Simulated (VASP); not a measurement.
Level of theory: PBEsol GGA, VASP's PBE PAW potentials (set 64) (plane waves; VASP).

VASP ran on this input.

File KPOINTS:
```
Automatic mesh
0
Gamma
13 13 13
0 0 0
```

**POSCAR**
```
Cr
1
    2.8127369058     0.0000000000     0.0000000000
    0.0000000000     2.8127369058     0.0000000000
    0.0000000000     0.0000000000     2.8127369058
Cr
2
Direct
  0.0000000000   0.0000000000   0.0000000000
  0.5000000000   0.5000000000   0.5000000000
```

**INCAR**
```
SYSTEM = Cr
PREC = Accurate; ENCUT = 500; LREAL = .FALSE.
LASPH = .TRUE.
EDIFF = 1E-6; NELM = 100; ALGO = Normal
LMAXMIX = 4
ISMEAR = 1; SIGMA = 0.1
GGA = PS
IBRION = 2; NSW = 40; ISIF = 3
EDIFFG = -0.02; PSTRESS = 50
LWAVE = .FALSE.; LCHARG = .FALSE.
```

POTCAR, in this order: Cr_pv (PBE.64 set). Program: vasp_std.

Q: What does the run give for the energy per atom (σ→0), volume per atom, band gap (on the k-mesh)?

A: 
The energy per atom (σ→0) is -10.240 eV/atom and the band gap (on the k-mesh) comes out as none (metal, semimetal or under 0.01 eV). The volume per atom is 10.95 Å³/atom.

### OSZICAR
```
...
DAV:   2    -0.204916402012E+02    0.45596E+00   -0.30074E+00  2824   0.194E+01    0.891E-01
DAV:   3    -0.204825916922E+02    0.90485E-02   -0.32257E-02  2744   0.230E+00    0.511E-01
DAV:   4    -0.204790385995E+02    0.35531E-02   -0.78878E-03  2800   0.114E+00    0.105E-01
DAV:   5    -0.204789497958E+02    0.88804E-04   -0.12374E-03  2888   0.416E-01    0.488E-02
DAV:   6    -0.204789489582E+02    0.83763E-06   -0.22318E-04  2856   0.152E-01    0.213E-02
DAV:   7    -0.204789396207E+02    0.93375E-05   -0.31733E-05  3432   0.546E-02    0.629E-03
DAV:   8    -0.204789396991E+02   -0.78392E-07   -0.10392E-06  1888   0.807E-03
   3 F= -.19795744E+02 E0= -.19795901E+02  d E =-.585194E-02
```

The crystal is non-magnetic bcc Cr in its two-atom cubic cell. This run relaxes it under an external pressure of 5 GPa. Symmetry was kept, so distortions that lower it aren't found. The run is not spin-polarised, so no magnetic state was tried.
